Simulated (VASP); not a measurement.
All values below come from PBEsol GGA, VASP's PBE PAW potentials (set 64) (plane waves; VASP).

The input files of a VASP run:

### INCAR
```
SYSTEM = WS2
PREC = Accurate
ENCUT = 500
EDIFF = 1E-6
NELM = 100
ALGO = Normal
LREAL = .FALSE.
LASPH = .TRUE.
ISMEAR = 0
SIGMA = 0.05
GGA = PS
LMAXMIX = 6
LWAVE = .FALSE.
LCHARG = .FALSE.
IBRION = 2
ISIF = 3
NSW = 40
EDIFFG = -0.02
PSTRESS = 300
```

POSCAR:
```
WS2
1
    1.4878408734    -2.5770158642     0.0000000000
    1.4878408734     2.5770158642     0.0000000000
    0.0000000000     0.0000000000    10.8364142461
W S
2 4
Direct
  0.3333330000   0.6666670000   0.2500000000
  0.6666670000   0.3333330000   0.7500000000
  0.3333330000   0.6666670000   0.8966125098
  0.6666670000   0.3333330000   0.3966125098
  0.6666670000   0.3333330000   0.1033874902
  0.3333330000   0.6666670000   0.6033874902
```

### KPOINTS
```
Regular mesh
0
gamma
 9 9 2
```

POTCAR, in this order: W_sv S (PBE.64 set). Program: vasp_std.

Output of the run:

**OSZICAR**
```
       N       E                     dE             d eps       ncg     rms          rms(c)
DAV:   1     0.532535312749E+03    0.53254E+03   -0.28647E+04  1584   0.170E+03
DAV:   2    -0.120764079930E+02   -0.54461E+03   -0.53207E+03  1687   0.476E+02
DAV:   3    -0.501494071994E+02   -0.38073E+02   -0.37443E+02  1901   0.109E+02
DAV:   4    -0.510641338202E+02   -0.91473E+00   -0.91245E+00  1784   0.173E+01
DAV:   5    -0.510860943012E+02   -0.21960E-01   -0.21950E-01  1842   0.255E+00    0.495E+01
DAV:   6    -0.493074836222E+02    0.17786E+01   -0.67811E+00  1791   0.167E+01    0.224E+01
DAV:   7    -0.490880693025E+02    0.21941E+00   -0.27533E+00  1779   0.772E+00    0.581E+00
DAV:   8    -0.489869156357E+02    0.10115E+00   -0.67545E-01  1835   0.470E+00    0.289E+00
DAV:   9    -0.489878450663E+02   -0.92943E-03   -0.56804E-02  1883   0.121E+00    0.152E+00
DAV:  10    -0.489829898300E+02    0.48552E-02   -0.39531E-02  1829   0.125E+00    0.541E-01
DAV:  11    -0.489827814948E+02    0.20834E-03   -0.23768E-03  1845   0.295E-01    0.201E-01
DAV:  12    -0.489827836467E+02   -0.21520E-05   -0.22848E-04  1772   0.835E-02    0.115E-01
DAV:  13    -0.489827755864E+02    0.80604E-05   -0.32504E-05  1901   0.352E-02    0.360E-02
DAV:  14    -0.489827743695E+02    0.12169E-05   -0.70678E-06  1642   0.136E-02    0.158E-02
DAV:  15    -0.489827741670E+02    0.20246E-06   -0.64961E-07  1178   0.501E-03
   1 F= -.33423123E+02 E0= -.33422809E+02  d E =-.334231E+02
```

OUTCAR:
```
------------------------ aborting loop because EDIFF is reached ----------------------------------------
  FORCE on cell =-STRESS in cart. coord.  units (eV):
  Direction    XX          YY          ZZ          XY          YZ          ZX
  --------------------------------------------------------------------------------------
  Total       15.5143741     15.5143727     15.4411993      0.0000000      0.0000000      0.0000000
  in kB      299.1270385    299.1270102    297.7161801      0.0000000      0.0000000      0.0000000
  external PRESSURE =      -1.3432571 kB  Pullay stress =     300.0000000 kB
  volume of cell :       83.10
      direct lattice vectors                 reciprocal lattice vectors
     1.487840873 -2.577015864  0.000000000     0.336057443 -0.194022865  0.000000000
     1.487840873  2.577015864  0.000000000     0.336057443  0.194022865  0.000000000
     0.000000000  0.000000000 10.836414246     0.000000000  0.000000000  0.092281448
 POSITION                                       TOTAL-FORCE (eV/Angst)
 -----------------------------------------------------------------------------------
      1.48784      0.85901      2.70910        -0.000000     -0.000000     -0.000000
      1.48784     -0.85901      8.12731        -0.000000      0.000000     -0.000000
      1.48784      0.85901      9.71606         0.000000      0.000000     -0.007942
      1.48784     -0.85901      4.29786         0.000000      0.000000     -0.007942
      1.48784     -0.85901      1.12035         0.000000      0.000000      0.007942
      1.48784      0.85901      6.53856         0.000000     -0.000000      0.007942
 -----------------------------------------------------------------------------------
    total drift:                                0.000000      0.001025     -0.000035
  FREE ENERGIE OF THE ION-ELECTRON SYSTEM (eV)
  ---------------------------------------------------
  free  energy   TOTEN  =       -48.9827741670 eV

  energy  without entropy=      -48.9821445407  energy(sigma->0) =      -48.98245935
  enthalpy is  TOTEN    =       -33.4231234422 eV   P V=       15.5596507249

 reached required accuracy - stopping structural energy minimisation
```
(Selected blocks of OUTCAR.)

### OUTCAR
```
 val. band max:       11.4249444911   @ k =   0.0000   0.0000   0.0000

 cond. band min:      11.4887764686   @ k =   0.3333   0.3333   0.0000


 Fermi energy:        11.4275910496

 k-point     1 :       0.0000    0.0000    0.0000
  band No.  band energies     occupation
      1     -63.4172      2.00000
      2     -63.4172      2.00000
      3     -27.8776      2.00000
      4     -27.8767      2.00000
      5     -27.4498      2.00000
      6     -27.4498      2.00000
      7     -27.4497      2.00000
      8     -27.4497      2.00000
      9      -6.2689      2.00000
     10      -5.0837      2.00000
     11      -4.9614      2.00000
     12      -2.9328      2.00000
     13       1.4339      2.00000
     14       4.2203      2.00000
     15       5.5708      2.00000
     16       7.4132      2.00000
     17       7.4132      2.00000
     18       7.4814      2.00000
     19       7.4814      2.00000
     20       8.7547      2.00000
     21       8.7548      2.00000
     22       8.7641      2.00000
     23       9.0683      2.00000
     24       9.0684      2.00000
     25      10.7295      2.00000
     26      11.4249      1.05967
     27      13.0818      0.00000
     28      13.0818      0.00000
     29      13.5136      0.00000
     30      13.5310      0.00000
     31      13.5466      0.00000

 k-point     2 :       0.1111   -0.0000    0.0000
  band No.  band energies     occupation
      1     -63.4121      2.00000
      2     -63.4120      2.00000
      3     -27.8620      2.00000
      4     -27.8612      2.00000
      5     -27.5324      2.00000
      6     -27.5324      2.00000
      7     -27.4684      2.00000
      8     -27.4684      2.00000
      9      -6.0094      2.00000
     10      -4.8165      2.00000
     11      -4.8085      2.00000
     12      -2.8698      2.00000
     13       1.7479      2.00000
     14       4.5333      2.00000
     15       5.2937      2.00000
     16       6.7451      2.00000
     17       6.8989      2.00000
...
```

Without a dispersion term in the relaxation, distances and binding between the weakly bound layers, chains or molecules are unreliable, and so is what depends on them. Unless said otherwise, spin-orbit coupling is left out, though it shifts the bands of the heavy elements here.

The compound is WS2 in the 2H layered structure. It was relaxed first under an external pressure of 30 GPa. The band edges are those on the 9 × 9 × 2 mesh. They lie so close together that the smearing of 0.05 eV leaves them partly filled, and a denser mesh could narrow or close the gap.
